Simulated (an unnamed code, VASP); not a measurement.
## Two plane-wave programs on TaAl4

The input INCAR:

```
ALGO = Normal
EDIFF = 1E-6
EDIFFG = -0.04
ENCUT = 600
GGA = PE
IBRION = 2
ISIF = 3
ISMEAR = 0
LASPH = T
LCHARG = F
LREAL = F
LWAVE = F
NELM = 80
NSW = 90
PREC = Accurate
SIGMA = 0.1
```

File KPOINTS:

```
k-points
0
Gamma
  4 4 4
```

The input POSCAR:

```
TaAl4
1.0
   -2.7256067500      2.7256067500      2.7256067500
    2.7256067500     -2.7256067500      2.7256067500
    2.7256067500      2.7256067500     -2.7256067500
Ta Al
1 4
Direct
    0.0000000000      0.0000000000      0.0000000000
    0.5000000000      0.5000000000      0.5000000000
    0.0000000000      0.0000000000      0.5000000000
    0.0000000000      0.5000000000      0.0000000000
    0.5000000000      0.0000000000      0.0000000000
```

Input for the unnamed code:

```yaml
crystal:
  lattice:
    - [-2.72560675, 2.72560675, 2.72560675]
    - [2.72560675, -2.72560675, 2.72560675]
    - [2.72560675, 2.72560675, -2.72560675]
  atoms:
    - { symbol: Ta, position: [0.0, 0.0, 0.0] }
    - { symbol: Al, position: [0.5, 0.5, 0.5] }
    - { symbol: Al, position: [0.0, 0.0, 0.5] }
    - { symbol: Al, position: [0.0, 0.5, 0.0] }
    - { symbol: Al, position: [0.5, 0.0, 0.0] }
basis:
  ecutwfc: 420
kpoints:
  mp_grid: { grid: [4, 4, 4] }
hamiltonian:
  xc: pbe
scf:
  occupations: { method: gaussian, width: 0.1 }
  lower_state_search: "off"
output:
  forces: true
  stress: true
  eigenvalues: true
relax:
  adjacent_minimum: "off"
  f_tol: 0.04
  max_steps: 70
  cell: { stress_tol: 0.4 }
```

Alike in both runs: task relaxation of cell and atoms; functional PBE; k mesh 4 × 4 × 4; occupations gaussian, width 0.1 eV; no spin polarisation.

|  | VASP | unnamed code |
| --- | --- | --- |
| version | VASP 6.6.1 | unnamed code |
| potentials or method | VASP PAW PBE potentials, release 64 (Ta_pv, Al) | scalar-relativistic, plane waves, PAW |
| plane-wave cutoff (eV) | 600 | 420 |
| valence electrons in the cell | 23 | 25 |

The unnamed code gave:

| Quantity | Value |
| --- | --- |
| gap on the k mesh at the Fermi level, each at its own relaxed structure (eV) | none |
| relaxed volume (Å³/atom) | 22.48 |
| relaxed cell length with the largest relative difference (Å) | 5.266 |
| energy change over the relaxation (meV/atom) | -646 |

Question: Estimate VASP's values.

Answer: gap on the k mesh at the Fermi level, each at its own relaxed structure (eV): none; relaxed volume (Å³/atom): 22.61; relaxed cell length with the largest relative difference (Å): 5.276; energy change over the relaxation (meV/atom): -648.

A gap of «none» marks a metal or a gap that the smearing closes. The two sets of potentials don't hold the same shells in valence.

Caveats: the k mesh is coarse (spacing up to 0.41 Å⁻¹), so the values aren't converged; the volume moved by over 15 % (VASP). The runs have no spin-orbit coupling, so splittings on Ta are missing.

Cost of the runs:

|  | unnamed code | VASP |
| --- | --- | --- |
| wall time | 8 s | not given |
| run on | 1 thread | 1 core |
| processor | Intel Xeon at 2.7 GHz | AMD EPYC 9R45 (Zen 5) |
| launch command | `dft run input.yaml --threads 1 --pin off --max-ram 2560MiB --backend cpu --events-out ev --progress --plain --runs-dir out` | `mpirun -np 1 vasp_std > vasp.out` |

Each run was timed once on a shared host, so it is rough. The unnamed code's time covers its whole relaxation, of 6 steps. The unnamed code was a development build.
